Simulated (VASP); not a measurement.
## WS2 (Tungstenite): GW quasiparticle gap

Aim: the quasiparticle gap of WS2 (Tungstenite), and what it costs to get it. The cell has space group P6_3/mmc. The start is a cell from a database of measured crystal structures.

Main program and level: VASP 6.6.1; LDA, no spin polarisation; plane waves and PAW (W, S), in the first sound run; inputs show where later runs differ.

The database entry behind the starting cell differs from later determinations by our own check (an axis about 1.4 % long against later determinations), so it need not match the best structure at ambient conditions.

## (1) Set-up

Symmetry: P6_3/mmc, No. 194, hexagonal system. The conventional cell has a = 3.180 Å, b = 3.180 Å, c = 12.500 Å, α = 90.00°, β = 90.00°, γ = 120.00°. W has 6 S at 2.41 Å nearest. Nearest to S lie 3 W at 2.41 Å. Farther neighbours and most contacts between anions are not listed.

## (2) Relaxation

The atoms are relaxed first inside the given cell, which is kept (ISIF = 2), since band edges depend on the positions.

File INCAR:

```
SYSTEM = WS2
PREC = Accurate
ENCUT = 400
EDIFF = 1E-06
NELM = 100
ISMEAR = 0
SIGMA = 0.05
LREAL = .FALSE.
ALGO = Normal
GGA = CA
NBANDS = 24
LASPH = .TRUE.
LWAVE = .FALSE.
LCHARG = .FALSE.
KPAR = 8
IBRION = 2
NSW = 60
ISIF = 2
EDIFFG = -0.01
```

File POSCAR:

```
WS2
1.0
    3.1800000000      0.0000000000      0.0000000000
   -1.5900000000      2.7539607840      0.0000000000
    0.0000000000      0.0000000000     12.5000000000
W S
2 4
Direct
    0.3333333333      0.6666666667      0.2500000000
    0.6666666667      0.3333333333      0.7500000000
    0.3333333333      0.6666666667      0.6250000000
    0.6666666667      0.3333333333      0.1250000000
    0.3333333333      0.6666666667      0.8750000000
    0.6666666667      0.3333333333      0.3750000000
```

File KPOINTS:

```
Automatic mesh
0
Gamma
7 7 2
0 0 0
```

Potentials, in the order of the species: W and S (PBE family, release 64).

Launch:

```
> mpirun -np 8 vasp_std
```

Log:

```text
[banner, memory and clock lines left out]
running    8 mpi-ranks, on    1 nodes
 distrk:  each k-point on    1 cores,    8 groups
 distr:  one band on    1 cores,    1 groups

 POSCAR found type information on POSCAR W S
 POSCAR found :  2 types and       6 ions
|                                                                             |
|           W    W    AA    RRRRR   N    N  II  N    N   GGGG   !!!           |
|           W    W   A  A   R    R  NN   N  II  NN   N  G    G  !!!           |
|           W    W  A    A  R    R  N N  N  II  N N  N  G       !!!           |
|           W WW W  AAAAAA  RRRRR   N  N N  II  N  N N  G  GGG   !            |
|           WW  WW  A    A  R   R   N   NN  II  N   NN  G    G                |
|           W    W  A    A  R    R  N    N  II  N    N   GGGG   !!!           |
|                                                                             |
|     For optimal performance we recommend to set                             |
|       NCORE = 2 up to number-of-cores-per-socket                            |
|     NCORE specifies how many cores store one orbital (NPAR=cpu/NCORE).      |
|     This setting can greatly improve the performance of VASP for DFT.       |
|     The default, NCORE=1 might be grossly inefficient on modern             |
|     multi-core architectures or massively parallel machines. Do your        |
|     Unfortunately you need to use the default for GW and RPA                |
|     calculations (for HF NCORE is supported but not extensively tested      |
|     yet).                                                                   |
|                                                                             |

|                                                                             |
|               ----> ADVICE to this user running VASP <----                  |
|                                                                             |
|     You enforced a specific xc type in the INCAR file but a different       |
|     [... a line on the potential file left out ...]
|     I HOPE YOU KNOW WHAT YOU ARE DOING!                                     |
|                                                                             |

 LDA part: xc-table for (Slater(with rela. corr.)+CA(PZ))
 , standard interpolation
 POSCAR, INCAR and KPOINTS ok, starting setup
 FFT: planning ... GRIDC
 FFT: planning ... GRID_SOFT
 FFT: planning ... GRID
 WAVECAR not read
 entering main loop
       N       E                     dE             d eps       ncg     rms          rms(c)
DAV:   1     0.155476498857E+03    0.15548E+03   -0.13996E+04   768   0.108E+03
DAV:   2    -0.432457550149E+02   -0.19872E+03   -0.19052E+03  1072   0.252E+02
DAV:   3    -0.552602250606E+02   -0.12014E+02   -0.11925E+02  1040   0.628E+01
DAV:   4    -0.555335598426E+02   -0.27333E+00   -0.27287E+00  1040   0.105E+01
DAV:   5    -0.555395873593E+02   -0.60275E-02   -0.60241E-02  1064   0.134E+00    0.419E+01
DAV:   6    -0.531477861383E+02    0.23918E+01   -0.10829E+01  1144   0.162E+01    0.183E+01
DAV:   7    -0.528551490138E+02    0.29264E+00   -0.36080E+00  1032   0.106E+01    0.945E+00
DAV:   8    -0.527007070032E+02    0.15444E+00   -0.47217E-01  1088   0.447E+00    0.142E+00
DAV:   9    -0.526938843064E+02    0.68227E-02   -0.79101E-02  1072   0.150E+00    0.523E-01
DAV:  10    -0.526922349523E+02    0.16494E-02   -0.14074E-02  1096   0.684E-01    0.361E-01
DAV:  11    -0.526921577402E+02    0.77212E-04   -0.15778E-03  1088   0.232E-01    0.133E-01
DAV:  12    -0.526920813697E+02    0.76370E-04   -0.31646E-04  1088   0.115E-01    0.577E-02
DAV:  13    -0.526920793519E+02    0.20179E-05   -0.32665E-05  1056   0.296E-02    0.875E-03
DAV:  14    -0.526920790443E+02    0.30760E-06   -0.28933E-06   888   0.930E-03
   1 F= -.52692079E+02 E0= -.52692079E+02  d E =-.526921E+02
 curvature:   0.00 expect dE= 0.000E+00 dE for cont linesearch  0.000E+00
 trial: gam= 0.00000 g(F)=  0.139E-01 g(S)=  0.000E+00 ort = 0.000E+00 (trialstep = 0.100E+01)
 search vector abs. value=  0.139E-01
 bond charge predicted
       N       E                     dE             d eps       ncg     rms          rms(c)
DAV:   1    -0.526959884374E+02   -0.39091E-02   -0.75784E-01   768   0.412E+00    0.596E-01
DAV:   2    -0.526993176969E+02   -0.33293E-02   -0.42540E-02   992   0.137E+00    0.668E-01
DAV:   3    -0.526992973571E+02    0.20340E-04   -0.61168E-04   992   0.156E-01    0.538E-01
DAV:   4    -0.526992516973E+02    0.45660E-04   -0.14086E-03   936   0.187E-01    0.107E-01
DAV:   5    -0.526991896458E+02    0.62051E-04   -0.28843E-04   928   0.968E-02    0.324E-02
DAV:   6    -0.526991817151E+02    0.79308E-05   -0.20487E-05  1032   0.251E-02    0.365E-02
DAV:   7    -0.526991716601E+02    0.10055E-04   -0.25935E-05   944   0.247E-02    0.870E-03
DAV:   8    -0.526991714437E+02    0.21648E-06   -0.71875E-06   896   0.133E-02
   2 F= -.52699171E+02 E0= -.52699171E+02  d E =-.709240E-02
 trial-energy change:   -0.007092  1 .order   -0.007056   -0.013863   -0.000249
 step:   1.0180(harm=  1.0183)  dis= 0.01316  next Energy=   -52.699174 (dE=-0.709E-02)
 reached required accuracy - stopping structural energy minimisation
```

Wall time 9.2 s (8 MPI ranks of Intel Xeon 6975P-C (Granite Rapids), shared host); peak memory 1.6 GiB.

Lines that name or quote the potential files are left out of all logs, and their timing lines are given in words.

OUTCAR, selected parts (step 2):

```text
ion  position               nearest neighbor table
   1  0.333  0.667  0.250-   4 2.41   6 2.41   4 2.41   6 2.41   4 2.41   6 2.41
   2  0.667  0.333  0.750-   3 2.41   5 2.41   3 2.41   5 2.41   3 2.41   5 2.41
   3  0.333  0.667  0.625-   2 2.41   2 2.41   2 2.41
   4  0.667  0.333  0.125-   1 2.41   1 2.41   1 2.41
   5  0.333  0.667  0.875-   2 2.41   2 2.41   2 2.41
   6  0.667  0.333  0.375-   1 2.41   1 2.41   1 2.41

  LATTYP: Found a hexagonal cell.
 ALAT       =     3.1800000000
 C/A-ratio  =     3.9308176101

 Subroutine GETGRP returns: Found 24 space group operations
 (whereof 12 operations were pure point group operations)

The static configuration has the point symmetry D_3d.
 The point group associated with its full space group is D_6h.

 Found     16 irreducible k-points:

   k-points           NKPTS =     16   k-points in BZ     NKDIM =     16   number of bands    NBANDS=     24

   dimension x,y,z NGX =    24 NGY =   24 NGZ =   84
   dimension x,y,z NGXF=    48 NGYF=   48 NGZF=  168

   ENCUT  =  400.0 eV  29.40 Ry    5.42 a.u.   5.19  5.19 20.38*2*pi/ulx,y,z

   NELECT =      36.0000    total number of electrons

 k-points in reciprocal lattice and weights: Automatic mesh
   0.00000000  0.00000000  0.00000000       0.010
   0.14285714  0.00000000  0.00000000       0.061
   0.28571429  0.00000000  0.00000000       0.061
   0.42857143  0.00000000  0.00000000       0.061
   0.14285714  0.14285714  0.00000000       0.061
   0.28571429  0.14285714  0.00000000       0.122
   0.42857143  0.14285714  0.00000000       0.061
   0.28571429  0.28571429  0.00000000       0.061
   0.00000000  0.00000000  0.50000000       0.010
[...]
0.42857143  0.14285714  0.50000000       0.061
   0.28571429  0.28571429  0.50000000       0.061

 average (electrostatic) potential at core
       1 -39.9438       2 -39.9438       3 -86.0386       4 -86.0386       5 -86.0386
       6 -86.0386

 E-fermi :   6.0802

 k-point     1 :       0.0000    0.0000    0.0000
  band No.  band energies     occupation
    ...
     14       3.5197      2.00000
     15       3.5197      2.00000
     16       4.3315      2.00000
     17       4.7289      2.00000
     18       5.8653      2.00000
     19       8.0910      0.00000
     20       8.0910      0.00000
     21       8.0987      0.00000
     22       8.0987      0.00000
     23       8.2376      0.00000
    ...

 k-point     2 :       0.1429    0.0000    0.0000
  band No.  band energies     occupation
    ...
     14       3.0540      2.00000
     15       3.5719      2.00000
     16       4.4904      2.00000
     17       4.6952      2.00000
     18       5.2387      2.00000
     19       7.5659      0.00000
     20       7.8972      0.00000
     21       7.9417      0.00000
     22       8.1117      0.00000
     23       8.1132      0.00000
    ...

 k-point     3 :       0.2857    0.0000    0.0000
  band No.  band energies     occupation
    ...
     14       3.2588      2.00000
     15       3.3293      2.00000
     16       3.8567      2.00000
     17       4.0219      2.00000
     18       4.2058      2.00000
     19       7.2826      0.00000
     20       7.6445      0.00000
     21       7.8120      0.00000
     22       8.1665      0.00000
     23       8.3374      0.00000
    ...

  Total       -3.3160427     -3.3160427     -0.8324131      0.0000000      0.0000000      0.0000000
  in kB      -48.5328522    -48.5328522    -12.1830103      0.0000000      0.0000000      0.0000000
  external PRESSURE =     -36.4162383 kB  Pullay stress =       0.0000000 kB

  energy-cutoff  :      400.00
  volume of cell :      109.47
      direct lattice vectors                 reciprocal lattice vectors
     3.180000000  0.000000000  0.000000000     0.314465409  0.181556688  0.000000000
    -1.590000000  2.753960784  0.000000000     0.000000000  0.363113377  0.000000000
     0.000000000  0.000000000 12.500000000     0.000000000  0.000000000  0.080000000

 POSITION                                       TOTAL-FORCE (eV/Angst)
 -----------------------------------------------------------------------------------
     -0.00000      1.83597      3.12500         0.000000      0.000000     -0.000000
      1.59000      0.91799      9.37500         0.000000      0.000000     -0.000000
     -0.00000      1.83597      7.82543        -0.000000     -0.000000      0.004805
      1.59000      0.91799      1.57543         0.000000      0.000000      0.004805
     -0.00000      1.83597     10.92457        -0.000000     -0.000000     -0.004805
      1.59000      0.91799      4.67457         0.000000      0.000000     -0.004805
 -----------------------------------------------------------------------------------
    total drift:                               -0.000000      0.000000     -0.000000

  FREE ENERGIE OF THE ION-ELECTRON SYSTEM (eV)
  ---------------------------------------------------
  free  energy   TOTEN  =       -52.6991714437 eV

  energy  without entropy=      -52.6991714436  energy(sigma->0) =      -52.69917144

 reached required accuracy - stopping structural energy minimisation

[... 3 further parts left out ...]
```

CONTCAR:

```
WS2
   1.00000000000000
     3.1800000000000002    0.0000000000000000    0.0000000000000000
    -1.5900000000000001    2.7539607840000002    0.0000000000000000
     0.0000000000000000    0.0000000000000000   12.5000000000000000
  W               S
     2     4
Direct
     0.3333333332999970    0.6666666667000030    0.2500000000000000
     0.6666666667000030    0.3333333332999970    0.7500000000000000
     0.3333333332999970    0.6666666667000030    0.6260344508559557
     0.6666666667000030    0.3333333332999970    0.1260344508559556
     0.3333333332999970    0.6666666667000030    0.8739655491440443
     0.6666666667000030    0.3333333332999970    0.3739655491440444
```

The PAW data sets were made with PBE, though LDA sets exist; this is a small mismatch. The data set W keeps the semicore shell frozen, which is cheaper and a little less accurate. The run keeps the 24 symmetry operations of its start, so it cannot find a distortion of lower symmetry.

Relaxation path:

| step | energy less that of the first step (eV) | largest force (eV/Å) |
| --- | --- | --- |
| 1 | 0.0000 | 0.2680 |
| 2 | -0.0071 | 0.0048 |

The atoms that moved most (Å):

| atom | dx | dy | dz | length |
| --- | --- | --- | --- | --- |
| S3 | 0.000 | 0.000 | 0.013 | 0.013 |
| S5 | 0.000 | 0.000 | -0.013 | 0.013 |
| S6 | 0.000 | 0.000 | -0.013 | 0.013 |
| S4 | 0.000 | 0.000 | 0.013 | 0.013 |

The relaxed structure:

```xyz
6
Lattice="3.1800 0.0000 0.0000 -1.5900 2.7540 0.0000 0.0000 0.0000 12.5000" Properties=species:S:1:pos:R:3 pbc="T T T"
W     0.0000    1.8360    3.1250
W     1.5900    0.9180    9.3750
S     0.0000    1.8360    7.8254
S     1.5900    0.9180    1.5754
S     0.0000    1.8360   10.9246
S     1.5900    0.9180    4.6746
```

Numbers from this step:

```yaml
free_energy_toten: -52.6992 eV
fermi_energy: 6.080 eV
pressure: -3.642 GPa
```

At LDA, with these data sets, the largest force is down to 0.0048 eV/Å.

[end of part 1 of 4]

[Lines on the potential files, build, host, timing and source positions are cut from VASP's logs without a mark.]

[Logs are printed without paths, hosts, clocks, repeated set-up lines and the standing remarks that a program may print on its own settings, such as how far it seeks lower states.]

[Hosts, paths, dates, database ids (printed as entryN), source tags and the programs' standing remarks are cut or masked in the printed files.]

[Pressures printed for these runs are not shown converged in the cutoff: they can be off by several GPa and have the wrong sign.]

[In band tables of VASP the shares of atoms and orbitals are scaled to a sum of 1 inside the atoms' spheres.]
